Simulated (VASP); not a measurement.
Output of a VASP run:

OSZICAR:
```
       N       E                     dE             d eps       ncg     rms          rms(c)
DAV:   1     0.240510655254E+03    0.24051E+03   -0.14827E+04  4284   0.207E+03
DAV:   2    -0.310692523484E+01   -0.24362E+03   -0.23808E+03  4284   0.385E+02
DAV:   3    -0.242587240656E+02   -0.21152E+02   -0.20662E+02  6179   0.132E+02
DAV:   4    -0.255855003843E+02   -0.13268E+01   -0.13184E+01  7964   0.298E+01
DAV:   5    -0.256136521955E+02   -0.28152E-01   -0.28122E-01  5913   0.398E+00    0.182E+01
DAV:   6    -0.270910807307E+02   -0.14774E+01   -0.92283E+01  6051   0.241E+02    0.148E+01
DAV:   7    -0.217162557896E+02    0.53748E+01   -0.20574E+01  5268   0.128E+02    0.550E+00
DAV:   8    -0.217376112302E+02   -0.21355E-01   -0.37456E+00  6849   0.306E+01    0.236E+00
DAV:   9    -0.217307152726E+02    0.68960E-02   -0.23193E-01  6908   0.490E+00    0.514E-01
DAV:  10    -0.217302323762E+02    0.48290E-03   -0.11168E-02  6999   0.969E-01    0.468E-01
DAV:  11    -0.217276049568E+02    0.26274E-02   -0.17488E-02  6753   0.387E+00    0.127E-01
DAV:  12    -0.217277206330E+02   -0.11568E-03   -0.35154E-03  6901   0.755E-01    0.861E-02
DAV:  13    -0.217277120353E+02    0.85977E-05   -0.18230E-04  6906   0.229E-01    0.694E-02
DAV:  14    -0.217276253268E+02    0.86708E-04   -0.31874E-04  7192   0.488E-01    0.214E-02
DAV:  15    -0.217276317587E+02   -0.64318E-05   -0.60073E-05  6665   0.742E-02    0.104E-02
DAV:  16    -0.217276309308E+02    0.82791E-06   -0.15353E-06  3608   0.336E-02
   1 F= -.21727631E+02 E0= -.21727631E+02  d E =0.000000E+00
```

File OUTCAR:
```
------------------------ aborting loop because EDIFF is reached ----------------------------------------
  FORCE on cell =-STRESS in cart. coord.  units (eV):
  Direction    XX          YY          ZZ          XY          YZ          ZX
  --------------------------------------------------------------------------------------
  Total        1.4210811      1.4210811      1.5141231      0.0000000     -0.0000000      0.0000000
  in kB       32.4432337     32.4432337     34.5673791      0.0000000     -0.0000000      0.0000000
  external PRESSURE =      33.1512822 kB  Pullay stress =       0.0000000 kB
  volume of cell :       70.18
      direct lattice vectors                 reciprocal lattice vectors
    -1.925410000  1.925410000  4.732590000     0.000000000  0.259684950  0.105650394
     1.925410000 -1.925410000  4.732590000     0.259684950  0.000000000  0.105650394
     1.925410000  1.925410000 -4.732590000     0.259684950  0.259684950  0.000000000
 POSITION                                       TOTAL-FORCE (eV/Angst)
 -----------------------------------------------------------------------------------
      0.00000      0.00000      0.00000        -0.000000     -0.000000     -0.000000
      0.00000      1.92541      2.36630        -0.000000     -0.000000     -0.000000
      1.92541      0.00000      2.36630        -0.000000     -0.000000     -0.000000
      0.00000      0.00000      5.79894        -0.000000     -0.000000     -0.038933
      0.00000      0.00000      3.66624         0.000000      0.000000      0.038933
 -----------------------------------------------------------------------------------
    total drift:                               -0.000000     -0.000000      0.000000
  FREE ENERGIE OF THE ION-ELECTRON SYSTEM (eV)
  ---------------------------------------------------
  free  energy   TOTEN  =       -21.7276309308 eV

  energy  without entropy=      -21.7276309308  energy(sigma->0) =      -21.72763093
```
(Selected blocks of OUTCAR.)

### POSCAR
```
Li(CuP)2
1
   -1.9254100000     1.9254100000     4.7325900000
    1.9254100000    -1.9254100000     4.7325900000
    1.9254100000     1.9254100000    -4.7325900000
Li Cu P
1 2 2
Direct
  0.0000000000   0.0000000000   0.0000000000
  0.7500000000   0.2500000000   0.5000000000
  0.2500000000   0.7500000000   0.5000000000
  0.6126600000   0.6126600000   0.0000000000
  0.3873400000   0.3873400000   0.0000000000
```

Problem. Write an INCAR and KPOINTS that could have produced this output.

Solution. Several could match; the one computed here: the input of the run itself, PBE GGA, plane waves, VASP's PBE PAW potentials (set 64).

File KPOINTS:
```
Automatic mesh
0
Gamma
10 10 10
0 0 0
```

**INCAR**
```
SYSTEM = Li(CuP)2
PREC = Accurate
ENCUT = 520
EDIFF = 1E-6
NELM = 100
ALGO = Normal
LREAL = .FALSE.
LASPH = .TRUE.
ISMEAR = -4
GGA = PE
LMAXMIX = 4
LWAVE = .FALSE.
LCHARG = .FALSE.
ISIF = 2
```

POTCAR, in this order: Li_sv Cu P (PBE.64 set). Program: vasp_std.

The structure comes from a computed database's Cu2LiP2 entry (I4/mmm); how it stands against other phases isn't given here. The cell was not relaxed at this level. The run is one of a series of settings (ISMEAR = -4, SIGMA removed against the base run), some of them coarse on purpose. The electron count is odd and the run is not spin-polarised, which forces a metal.
